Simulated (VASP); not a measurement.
```xyz
2
Lattice="2.9900 0.0000 0.0000 0.0000 2.9900 0.0000 0.0000 0.0000 2.9900" Properties=species:S:1:pos:R:3 pbc="T T T"
Ti     0.0000     0.0000     0.0000
Co     1.4950     1.4950     1.4950
```

The base run (VASP): PBE GGA, plane waves, VASP's PBE PAW potentials (set 64). Numerical set-up: 400 eV cut-off, 11×11×11 Γ-centred mesh, first-order Methfessel-Paxton smearing of 0.10 eV, potentials Ti_sv Co.

One setting is varied; ΔE counts from the highest cut-off (800 eV). The base run took about 30 core-seconds. The timings are rough (shared machines, no repeats); factors under 2 mean little.

The pressure holds a Pulay error that shrinks from 400 eV upwards. At 300 eV the pressure lies near the 800 eV value by chance, not because it is converged.

| setting | cost over the base run | electronic steps | ΔE (meV/atom) | pressure (GPa) |
|---|---|---|---|---|
| ENCUT = 300 | within a factor of 2 | 15 | 7.2 | -3.57 |
| base run | reference | 15 | 4.5 | -4.19 |
| ENCUT = 600 | within a factor of 2 | 15 | 0.5 | -3.54 |
| ENCUT = 450 | within a factor of 2 | 16 | 1.4 | -3.72 |
| ENCUT = 800 | within a factor of 2 | 15 | 0.0 | -3.47 |
| ENCUT = 700 | about 2 times | 15 | 0.1 | -3.50 |
| ENCUT = 650 | about 2 times | 15 | 0.3 | -3.54 |

Left out are runs that failed, have no time on record or changed the cell.

The compound is TiCo in the CsCl type structure. The cell was not relaxed at this level.
